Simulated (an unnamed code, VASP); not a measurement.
# NiWSeS3 (1T-NiS2 under 2H-WSSe, AB) in two plane-wave programs, part 2 of 2

Wanted: the spread between two codes on one cell, functional and k mesh. Of the first pair: The structure shown is the start of the unnamed-code relaxation below; VASP solves that cell, so the two are compared at the walk's first step.

VASP 6.6.1 and the unnamed code.

So far: The starting structure; the unnamed code: relaxation, PBE with D3(BJ); VASP: single point, PBE with D3(BJ), start cell, pair 1.

**3. VASP: single point, PBE with D3(BJ), start cell, pair 1 (continued)**

Level of this step: PBE with D3(BJ), no spin polarisation; plane waves and PAW (S, Ni, Se, W) (VASP).

Numbers of over 12 decimals in the logs are rounded to 6 here.

From OUTCAR (step 3):

```text
ion  position               nearest neighbor table
   1  0.667  0.333  0.410-   4 2.16   4 2.16   4 2.16   2 2.79   2 2.79   2 2.79
   2  0.333  0.667  0.452-   4 2.16   4 2.16   4 2.16   1 2.79   1 2.79   1 2.79
   3  0.667  0.333  0.590-   6 2.55   6 2.55   6 2.55
   4  0.000  0.000  0.431-   1 2.16   1 2.16   1 2.16   2 2.16   2 2.16   2 2.16
   5  0.667  0.333  0.515-   6 2.70   6 2.70   6 2.70
   6  0.333  0.667  0.555-   3 2.55   3 2.55   3 2.55   5 2.70   5 2.70   5 2.70

  LATTYP: Found a hexagonal cell.
 ALAT       =     3.3000000000
 C/A-ratio  =    14.6643109091

 Subroutine GETGRP returns: Found  6 space group operations
 (whereof  6 operations were pure point group operations)

The static configuration has the point symmetry C_3v.

 Found     19 irreducible k-points:

   k-points           NKPTS =     19   k-points in BZ     NKDIM =     19   number of bands    NBANDS=     26

   dimension x,y,z NGX =    28 NGY =   28 NGZ =  360
   dimension x,y,z NGXF=    56 NGYF=   56 NGZF=  720

   ENCUT  =  520.0 eV  38.22 Ry    6.18 a.u.   6.14  6.14 89.98*2*pi/ulx,y,z

   NELECT =      40.0000    total number of electrons

 k-points in reciprocal lattice and weights: Automatic mesh
   0.00000000  0.00000000  0.00000000       0.007
   0.08333333  0.00000000  0.00000000       0.042
   0.16666667  0.00000000  0.00000000       0.042
   0.25000000  0.00000000  0.00000000       0.042
   0.33333333  0.00000000  0.00000000       0.042
   0.41666667  0.00000000  0.00000000       0.042
   0.50000000  0.00000000  0.00000000       0.021
   0.08333333  0.08333333  0.00000000       0.042
   0.16666667  0.08333333  0.00000000       0.083
[...]
0.33333333  0.25000000  0.00000000       0.083
   0.33333333  0.33333333  0.00000000       0.014

 dipolmoment           0.000000      0.000000      0.025256 electrons x Angstroem

 average (electrostatic) potential at core
       1 -95.2303       2 -95.2687       3 -94.2311       4 -95.7974       5 -61.0407
       6 -48.9355

 E-fermi :  -2.7050

 k-point     1 :       0.0000    0.0000    0.0000
  band No.  band energies     occupation
    ...
     16      -3.5678      2.00000
     17      -3.5678      2.00000
     18      -3.4902      2.00000
     19      -3.4902      2.00000
     20      -3.0968      1.99921
     21      -1.3378      0.00000
     22      -1.3378      0.00000
     23      -0.3381      0.00000
     24      -0.3381      0.00000
     25      -0.1467      0.00000
    ...

 k-point     2 :       0.0833    0.0000    0.0000
  band No.  band energies     occupation
    ...
     16      -3.7537      2.00000
     17      -3.6959      2.00000
     18      -3.6127      2.00000
     19      -3.4607      2.00000
     20      -3.0927      1.99914
     21      -1.6692      0.00000
     22      -1.3649      0.00000
     23      -0.6251      0.00000
     24      -0.4087      0.00000
     25      -0.3360      0.00000
    ...

 k-point     3 :       0.1667    0.0000    0.0000
  band No.  band energies     occupation
    ...
     16      -4.0832      2.00000
     17      -4.0579      2.00000
     18      -3.8111      2.00000
     19      -3.4332      2.00000
     20      -3.1014      1.99928
     21      -2.3578      0.00193
     22      -1.3891      0.00000
     23      -1.0762      0.00000
     24      -0.5955      0.00000
     25      -0.4041      0.00000
    ...

 Edisp (eV)   -1.96318

  Total      -1.13445    -1.13445    -5.90580    -0.00000     0.00000    -0.00000
  in kB      -3.98254    -3.98254   -20.73265    -0.00000     0.00000    -0.00000
  external pressure =       -9.57 kB  Pullay stress =        0.00 kB

  energy-cutoff  :      520.00
  volume of cell :      456.39
      direct lattice vectors                 reciprocal lattice vectors
     3.300000000  0.000000000  0.000000000     0.303030303  0.174954617  0.000000000
    -1.650000000  2.857884000  0.000000000     0.000000000  0.349909234  0.000000000
     0.000000000  0.000000000 48.392226000     0.000000000  0.000000000  0.020664476

 POSITION                                       TOTAL-FORCE (eV/Angst)
 -----------------------------------------------------------------------------------
      1.65000      0.95263     19.85000         0.000000      0.000000     -2.347493
     -0.00000      1.90526     21.88741         0.000000     -0.000000      2.312562
      1.65000      0.95263     28.54223        -0.000000      0.000000     -2.775674
      0.00000      0.00000     20.86871        -0.000000      0.000000      0.121448
      1.65000      0.95263     24.93741        -0.000000      0.000000      2.820876
     -0.00000      1.90526     26.84813        -0.000000      0.000000     -0.131719
 -----------------------------------------------------------------------------------
    total drift:                               -0.000000     -0.000000     -0.000283

  FREE ENERGIE OF THE ION-ELECTRON SYSTEM (eV)
  ---------------------------------------------------
  free  energy   TOTEN  =       -37.9527432470 eV

  energy  without entropy=      -37.9503976504  energy(sigma->0) =      -37.95157045

 vacuum level on the upper side and lower side of the slab         2.884         2.400

 total charge
# of ion       s       p       d       tot
------------------------------------------
    1        1.371   2.316   0.000   3.687
    2        1.371   2.315   0.000   3.686
    3        1.362   2.271   0.000   3.633
    4        0.554   0.859   8.403   9.816
    5        1.486   2.245   0.047   3.777
    6        0.484   0.514   3.894   4.891
--------------------------------------------------
tot          6.627  10.520  12.344  29.491

[... 3 further parts left out ...]
```

This run has no spin polarisation, so a moment on Ni and W, if there is one, isn't seen. The data set W keeps the semicore shell frozen, which is cheaper and a little less accurate.

**4. Comparison**

Known differences besides the potentials themselves: the unnamed code cuts the interaction across the vacuum, VASP repeats the sheet with a dipole correction (LDIPOL); the data sets hold 66 valence electrons in the unnamed code (on its default PAW (the set named soft_2) files) and 40 in VASP; the cutoff is 420 eV in the unnamed code and 520 eV in VASP. Total energies have different zeros and are not compared.

Forces (eV/Å; atoms numbered as in POSCAR):

```tsv
atom	unnamed code x, y, z	VASP x, y, z
S1	0.000, 0.000, -2.399	0.000, 0.000, -2.347
S2	0.000, 0.000, 2.362	0.000, 0.000, 2.313
S3	0.000, 0.000, -2.682	0.000, 0.000, -2.776
Ni4	0.000, 0.000, 0.122	0.000, 0.000, 0.121
Se5	0.000, 0.000, 2.758	0.000, 0.000, 2.821
W6	0.000, 0.000, -0.161	0.000, 0.000, -0.132
```

The forces differ by 32 meV/Å r.m.s., which is 2.7 % of the r.m.s. force of 1.215 eV/Å (both taken over all components). Where the cell holds vacuum, a pressure given here is an average over it and none of the material.

**5. The unnamed code: relaxation, PBE with D3(BJ)**

This run makes the geometry at which the two programs are then compared.

The structure compared here is the end of the unnamed-code relaxation.

This is the run of step 2 again, met here at its other cell.

**6. VASP: single point, PBE with D3(BJ), relaxed cell, pair 2**

The same cell, functional, mesh and smearing now go to VASP, with its own data sets.

INCAR reads:

```
SYSTEM = NiWSeS3
PREC = Accurate
ENCUT = 520
EDIFF = 1E-06
NELM = 120
ISMEAR = -1
SIGMA = 0.05
LREAL = .FALSE.
ALGO = Normal
GGA = PE
IVDW = 12
NBANDS = 26
LASPH = .TRUE.
LORBIT = 11
LWAVE = .FALSE.
LCHARG = .FALSE.
ISIF = 2
LDIPOL = .TRUE.
IDIPOL = 3
DIPOL = 0.5 0.5 0.492
LVHAR = .TRUE.
GGA_COMPAT = .FALSE.
EFERMI = MIDGAP
NELMDL = -8
KPAR = 2
```

POSCAR reads:

```
NiWSeS3
1.0
    3.2640790243      0.0000000000      0.0000000000
   -1.6320395121      2.8267753550      0.0000000000
    0.0000000000      0.0000000000     48.3922255451
S Ni Se W
3 1 1 1
Direct
    0.6666666667      0.3333333333      0.4081845541
    0.3333333333      0.6666666667      0.4578315844
    0.6666666667      0.3333333333      0.5842327648
    0.0000000000      0.0000000000      0.4331685933
    0.6666666667      0.3333333333      0.5175412852
    0.3333333333      0.6666666667      0.5526952081
```

KPOINTS reads:

```
Automatic mesh
0
Gamma
12 12 1
0 0 0
```

PAW data sets: S, Ni, Se and W (PBE family, release 64).

Run with:

```sh
> mpirun -np 2 vasp_std
```

Log:

```text
[... set-up lines as in an earlier step ...]
 entering main loop
       N       E                     dE             d eps       ncg     rms          rms(c)
DAV:   1     0.322663027524E+03    0.32266E+03   -0.13706E+04  1004   0.114E+03
DAV:   2     0.997043486677E+01   -0.31269E+03   -0.30075E+03  1448   0.243E+02
DAV:   3    -0.396660840111E+02   -0.49637E+02   -0.49073E+02  1296   0.107E+02
DAV:   4    -0.412681587956E+02   -0.16021E+01   -0.15920E+01  1336   0.238E+01
[...]
DAV:  45    -0.369310992631E+02   -0.60904E-05   -0.64252E-07   654   0.431E-03    0.844E-03
DAV:  46    -0.369311019035E+02   -0.26404E-05   -0.16804E-06   634   0.869E-03    0.923E-03
DAV:  47    -0.369311026206E+02   -0.71705E-06   -0.59052E-07   500   0.530E-03
   1 F= -.38983077E+02 E0= -.38980734E+02  d E =-.468695E-02
```

Parts of OUTCAR (step 6):

```text
 Edisp (eV)   -2.05197

  Total      -0.30753    -0.30753    -0.27460    -0.00000     0.00000    -0.00000
  in kB      -1.10350    -1.10350    -0.98534    -0.00000     0.00000    -0.00000
  external pressure =       -1.06 kB  Pullay stress =        0.00 kB

 POSITION                                       TOTAL-FORCE (eV/Angst)
 -----------------------------------------------------------------------------------
      1.63204      0.94226     19.75296         0.000000      0.000000      0.019292
     -0.00000      1.88452     22.15549         0.000000      0.000000     -0.016959
      1.63204      0.94226     28.27232        -0.000000      0.000000     -0.064463
      0.00000      0.00000     20.96199         0.000000      0.000000     -0.000017
      1.63204      0.94226     25.04497         0.000000      0.000000      0.044041
     -0.00000      1.88452     26.74615         0.000000      0.000000      0.018106
 -----------------------------------------------------------------------------------
    total drift:                               -0.000000      0.000000     -0.001333

  FREE ENERGIE OF THE ION-ELECTRON SYSTEM (eV)
  ---------------------------------------------------
  free  energy   TOTEN  =       -38.9830771771 eV

  energy  without entropy=      -38.9783902292  energy(sigma->0) =      -38.98073370

[... 1 part as in an earlier step ...]

[... 2 further parts left out ...]
[key lines of the parts left out:]
E-fermi :  -2.7273
```

**7. Side by side**

What differs besides the data sets and the points named for the pairs above, as far as they apply: the data sets hold 66 valence electrons in the unnamed code (on its default PAW (the set named soft_2) files) and 40 in VASP. Total energies have different zeros and are not compared.

Compared:

```tsv
quantity	unnamed code	VASP	difference
gap on the k mesh (eV)	0.143	0.145	-0.002
```

The largest component of a force difference here is 64 meV/Å. A gap on the mesh is an upper bound, since the band edges may lie between its points; neither run holds spin-orbit coupling, which can move the band edges of a compound of W. Where the cell holds vacuum, a pressure given here is an average over it and none of the material.

**8. Outcome**

```
r.m.s. force difference (single point, PBE with D3(BJ), start cell, pair 1)   : 2.7 % of the r.m.s. force
r.m.s. force difference (single point, PBE with D3(BJ), relaxed cell, pair 2) : 20 meV/Å
```

The r.m.s. force difference is 20 meV/Å (single point, PBE with D3(BJ), relaxed cell, pair 2), beyond the 12 meV/Å picked in this series as the mark of a large difference. The data sets hold unlike numbers of valence electrons (66 in the unnamed code and 40 in VASP), so part of the differences may come from the potentials. What causes the difference of the single point, PBE with D3(BJ), relaxed cell, pair 2 pair stays open here. How closely two codes agree says nothing of how well the functional describes the real material.

[Lines on the potential files, build, host, timing and source positions are cut from VASP's logs without a mark.]

[Logs are printed without paths, hosts, clocks, repeated set-up lines and the standing remarks that a program may print on its own settings, such as how far it seeks lower states.]

[Hosts, paths, dates, database ids (printed as entryN), source tags and the programs' standing remarks are cut or masked in the printed files.]

[VASP runs that did not converge can be left out without a line of their own.]
